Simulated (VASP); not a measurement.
```
AuCu
1.0
    2.82164     0.00000     0.00000
    0.00000     2.81290     0.00000
    0.00000     0.00000     3.67289
Cu Au
1 1
Direct
  0.00000   0.00000   0.00000
  0.51767   0.50000   0.50000
```

The base run (VASP): PBE GGA, plane waves, VASP's PBE PAW potentials (set 64). Run with 400 eV cut-off, 12×12×9 Γ-centred mesh, first-order Methfessel-Paxton smearing of 0.10 eV, potentials Cu Au.

The base run has PREC = Accurate, LASPH = .TRUE., LREAL = .FALSE. and ADDGRID unset. One setting is varied; ΔE counts from the base run. The base run took about 20 core-seconds. Times come from single runs on busy shared machines, so they are rough: good to a factor of about 2.

Pressures at a finite cut-off, here 400 eV, hold a Pulay part, which wasn't tested here.

```csv
setting,cost over the base run,electronic steps,ΔE (meV/atom),pressure (GPa)
PREC = Normal,within a factor of 2,13,-0.2,4.28
PREC = Low,within a factor of 2,13,-3.3,4.34
PREC = Single,within a factor of 2,13,-0.7,4.28
base run,reference,13,0.0,4.27
LASPH = .FALSE.,within a factor of 2,13,0.2,4.28
ADDGRID = .TRUE.,within a factor of 2,13,0.0,4.28
LREAL = Auto,within a factor of 2,13,-0.5,4.27
```

Left out are runs that failed, have no time on record or changed the cell.

The compound is CuAu in the L1_0 structure. The cell was not relaxed at this level, it is distorted from the ideal structure.
